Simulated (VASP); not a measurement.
Given:

```xyz
4
Lattice="2.9640 0.0000 0.0000 -1.4820 2.5669 0.0000 0.0000 0.0000 5.5712" Properties=species:S:1:pos:R:3 pbc="T T T"
N      0.0000     0.0000     0.0000
N      0.0000     0.0000     2.7856
Nb     0.0000     1.7113     1.3928
Nb     1.4820     0.8556     4.1784
```

All values below come from SCAN meta-GGA, VASP's PBE PAW potentials (set 64) (plane waves; VASP). Settings: 520 eV cut-off, 13×13×6 Γ-centred mesh, tetrahedra with Blöchl corrections, potentials N Nb_sv.

**Question.** Give the energies of bands 11 to 21 at the high-symmetry points, in eV from the Fermi level.

**Answer.** 
| band | Γ | M | K | A | L | H |
|---|---|---|---|---|---|---|
| 11 | -9.09 | -8.81 | -7.02 | -6.90 | -7.34 | -8.10 |
| 12 | -5.34 | -7.40 | -7.02 | -6.90 | -7.34 | -8.10 |
| 13 | -5.34 | -6.66 | -6.87 | -4.99 | -6.85 | -6.26 |
| 14 | -4.20 | -6.31 | -6.58 | -4.99 | -6.85 | -6.26 |
| 15 | -4.20 | -4.04 | -6.58 | -4.99 | -5.21 | -5.12 |
| 16 | -2.96 | -3.80 | -5.24 | -4.99 | -5.21 | -5.12 |
| 17 | -2.91 | -3.64 | -0.80 | -0.04 | -1.35 | -0.64 |
| 18 | -0.99 | 0.55 | -0.80 | -0.04 | -1.35 | -0.64 |
| 19 | -0.99 | 1.67 | 2.15 | 0.80 | 3.17 | 1.86 |
| 20 | 0.65 | 2.09 | 2.25 | 0.80 | 3.17 | 1.86 |
| 21 | 0.68 | 3.15 | 2.25 | 0.80 | 3.57 | 3.74 |

It has no gap at this level: it comes out as a metal or semimetal.

The structure comes from a measured NbN entry (P6_3/mmc) of the Crystallography Open Database, whose conditions weren't checked. It was relaxed first.
